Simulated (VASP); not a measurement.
Computed with LDA (Ceperley-Alder, Perdew-Zunger), VASP's LDA PAW potentials (set 64) (plane waves; VASP 6.6.1).

VASP ran on this input.

File POSCAR:
```
Na2S
1
    0.0000000000     2.8102884562     2.8102884562
    2.8102884562     0.0000000000     2.8102884562
    2.8102884562     2.8102884562     0.0000000000
Na S
2 1
Direct
  0.2500000000   0.2500000000   0.2500000000
  0.7500000000   0.7500000000   0.7500000000
  0.0000000000   0.0000000000   0.0000000000
```

KPOINTS:
```
Automatic
0
G
  7 7 7
0 0 0
```

INCAR:
```
SYSTEM=Na2S
PREC=Accurate; ENCUT=500; LREAL=.False.
LASPH=.True.
EDIFF=1E-6; NELM=100; ALGO=Normal
ISMEAR=0; SIGMA=0.05
IBRION=2; NSW=40; ISIF=3
EDIFFG=-0.02; PSTRESS=450
LWAVE=.False.; LCHARG=.False.
```

POTCAR, in this order: Na_pv S (LDA.64 set). Program: vasp_std.

Output

OSZICAR:
```
       N       E                     dE             d eps       ncg     rms          rms(c)
DAV:   1     0.148226439485E+03    0.14823E+03   -0.11030E+04   560   0.167E+03
DAV:   2    -0.118228317433E+01   -0.14941E+03   -0.14674E+03   590   0.385E+02
DAV:   3    -0.104078968051E+02   -0.92256E+01   -0.92032E+01   728   0.950E+01
DAV:   4    -0.105317202368E+02   -0.12382E+00   -0.12376E+00   674   0.119E+01
DAV:   5    -0.105342629756E+02   -0.25427E-02   -0.25427E-02   698   0.161E+00    0.476E+00
DAV:   6    -0.965805360278E+01    0.87621E+00   -0.16866E+00   774   0.953E+00    0.433E+00
DAV:   7    -0.954882946910E+01    0.10922E+00   -0.32603E-01   650   0.369E+00    0.259E+00
DAV:   8    -0.953974983078E+01    0.90796E-02   -0.12955E-02   704   0.154E+00    0.184E-01
DAV:   9    -0.953962154383E+01    0.12829E-03   -0.21539E-03   834   0.755E-01    0.135E-01
DAV:  10    -0.953960657910E+01    0.14965E-04   -0.46373E-04   632   0.164E-01    0.458E-02
DAV:  11    -0.953959549671E+01    0.11082E-04   -0.47218E-05   650   0.876E-02    0.311E-02
DAV:  12    -0.953959516236E+01    0.33435E-06   -0.41092E-06   704   0.131E-02
   1 F= 0.29280555E+01 E0= 0.29280555E+01  d E =0.292806E+01
       N       E                     dE             d eps       ncg     rms          rms(c)
DAV:   1    -0.111275184161E+02   -0.15879E+01   -0.92826E+01   686   0.171E+02    0.164E+01
DAV:   2    -0.808861596498E+01    0.30389E+01   -0.40896E+00   686   0.356E+01    0.724E+00
DAV:   3    -0.707927886302E+01    0.10093E+01   -0.14941E+00   686   0.207E+01    0.402E+00
DAV:   4    -0.702308771596E+01    0.56191E-01   -0.10754E-01   578   0.445E+00    0.201E+00
DAV:   5    -0.700214943311E+01    0.20938E-01   -0.25882E-03   824   0.117E+00    0.485E-01
DAV:   6    -0.700211120093E+01    0.38232E-04   -0.44863E-04   774   0.326E-01    0.180E-01
DAV:   7    -0.700206871143E+01    0.42490E-04   -0.81166E-05   632   0.108E-01    0.187E-02
DAV:   8    -0.700206848220E+01    0.22923E-06   -0.20731E-06   654   0.207E-02
   2 F= 0.31048738E+01 E0= 0.31048738E+01  d E =0.176818E+00
       N       E                     dE             d eps       ncg     rms          rms(c)
DAV:   1    -0.100157535540E+02   -0.30137E+01   -0.38836E+01   686   0.141E+02    0.814E+00
DAV:   2    -0.904268790077E+01    0.97307E+00   -0.12351E+00   692   0.184E+01    0.389E+00
DAV:   3    -0.871127493538E+01    0.33141E+00   -0.46813E-01   686   0.119E+01    0.150E+00
DAV:   4    -0.869014507945E+01    0.21130E-01   -0.27235E-02   566   0.205E+00    0.727E-01
DAV:   5    -0.868623961411E+01    0.39055E-02   -0.60833E-04   824   0.488E-01    0.257E-01
DAV:   6    -0.868611128594E+01    0.12833E-03   -0.30789E-04   698   0.308E-01    0.146E-02
DAV:   7    -0.868611081961E+01    0.46632E-06   -0.15130E-05   766   0.540E-02    0.275E-02
DAV:   8    -0.868610901583E+01    0.18038E-05   -0.38277E-06   536   0.311E-02    0.323E-03
DAV:   9    -0.868610893898E+01    0.76843E-07   -0.34418E-07   298   0.854E-03
   3 F= 0.27354685E+01 E0= 0.27354685E+01  d E =-.192587E+00
       N       E                     dE             d eps       ncg     rms          rms(c)
DAV:   1    -0.865974474401E+01    0.26364E-01   -0.13645E-02   686   0.238E+00    0.166E-01
DAV:   2    -0.865936095083E+01    0.38379E-03   -0.48751E-04   692   0.353E-01    0.782E-02
DAV:   3    -0.865923465375E+01    0.12630E-03   -0.18714E-04   692   0.228E-01    0.354E-02
DAV:   4    -0.865922756370E+01    0.70900E-05   -0.87885E-06   578   0.397E-02    0.209E-02
DAV:   5    -0.865922472319E+01    0.28405E-05   -0.26367E-07   298   0.114E-02    0.408E-03
DAV:   6    -0.865922469250E+01    0.30685E-07   -0.23356E-07   298   0.779E-03
   4 F= 0.27353042E+01 E0= 0.27353042E+01  d E =-.192751E+00
```

File OUTCAR:
```
------------------------ aborting loop because EDIFF is reached ----------------------------------------
  FORCE on cell =-STRESS in cart. coord.  units (eV):
  Direction    XX          YY          ZZ          XY          YZ          ZX
  --------------------------------------------------------------------------------------
  Total       11.3837170     11.3837170     11.3837170     -0.0000000     -0.0000000      0.0000000
  in kB      449.5730083    449.5730083    449.5730083     -0.0000000     -0.0000000      0.0000000
  external PRESSURE =      -0.4269917 kB  Pullay stress =     450.0000000 kB
  volume of cell :       40.57
      direct lattice vectors                 reciprocal lattice vectors
    -0.000000000  2.727228221  2.727228221    -0.183336325  0.183336325  0.183336325
     2.727228221  0.000000000  2.727228221     0.183336325 -0.183336325  0.183336325
     2.727228221  2.727228221  0.000000000     0.183336325  0.183336325 -0.183336325
 POSITION                                       TOTAL-FORCE (eV/Angst)
 -----------------------------------------------------------------------------------
      1.36361      1.36361      1.36361         0.000000      0.000000      0.000000
      4.09084      4.09084      4.09084        -0.000000     -0.000000     -0.000000
      2.72723      0.00000      2.72723         0.000000     -0.000000     -0.000000
 -----------------------------------------------------------------------------------
    total drift:                               -0.000000     -0.000000      0.000000
  FREE ENERGIE OF THE ION-ELECTRON SYSTEM (eV)
  ---------------------------------------------------
  free  energy   TOTEN  =        -8.6592246925 eV

  energy  without entropy=       -8.6592246925  energy(sigma->0) =       -8.65922469
  enthalpy is  TOTEN    =         2.7353041996 eV   P V=       11.3945288921

 reached required accuracy - stopping structural energy minimisation
```
(Selected blocks of OUTCAR.)

**CONTCAR**
```
Na2S
   1.00000000000000
    -0.0000000000000000    2.7272282212081689    2.7272282212081689
     2.7272282212081689    0.0000000000000000    2.7272282212081689
     2.7272282212081689    2.7272282212081689    0.0000000000000000
  Na              S
     2     1
Direct
     0.2500000000000000    0.2500000000000000    0.2500000000000000
     0.7500000000000000    0.7500000000000000    0.7500000000000000
     0.0000000000000000    1.0000000000000000    0.0000000000000000
```

### OUTCAR
```
 val. band max:        3.3404696839   @ k =  -0.1429   0.1429   0.0000

 cond. band min:       6.9914025828   @ k =   0.4286   0.4286   0.0000


 Fermi energy:         3.5757589336

 k-point     1 :       0.0000    0.0000    0.0000
  band No.  band energies     occupation
      1     -18.3639      2.00000
      2     -18.3639      2.00000
      3     -18.3639      2.00000
      4     -18.0888      2.00000
      5     -18.0888      2.00000
      6     -18.0888      2.00000
      7      -7.9236      2.00000
      8       3.3116      2.00000
      9       3.3116      2.00000
     10       3.3116      2.00000
     11       7.8935      0.00000
     12      12.8906      0.00000
     13      12.8906      0.00000
     14      12.8906      0.00000

 k-point     2 :       0.1429    0.0000    0.0000
  band No.  band energies     occupation
      1     -18.3613      2.00000
      2     -18.3524      2.00000
      3     -18.3524      2.00000
      4     -18.1218      2.00000
      5     -18.1043      2.00000
      6     -18.1043      2.00000
      7      -7.7542      2.00000
      8       2.5980      2.00000
      9       3.2978      2.00000
     10       3.2978      2.00000
     11       8.6921      0.00000
     12      12.7472      0.00000
     13      12.7472      0.00000
     14      12.7809      0.00000

 k-point     3 :       0.2857    0.0000    0.0000
  band No.  band energies     occupation
      1     -18.3537      2.00000
      2     -18.3191      2.00000
      3     -18.3191      2.00000
      4     -18.1962      2.00000
      5     -18.1469      2.00000
      6     -18.1469      2.00000
      7      -7.3495      2.00000
      8       1.4219      2.00000
      9       3.2675      2.00000
     10       3.2675      2.00000
     11       9.8275      0.00000
     12      11.9071      0.00000
     13      11.9071      0.00000
     14      12.4543      0.00000

 k-point     4 :       0.4286    0.0000    0.0000
  band No.  band energies     occupation
...
```

Energy and stress use the plane-wave basis of the starting cell.

The compound is Na2S in the antifluorite structure. This run relaxes it under an external pressure of 45 GPa. Symmetry was kept, so distortions that lower it aren't found.
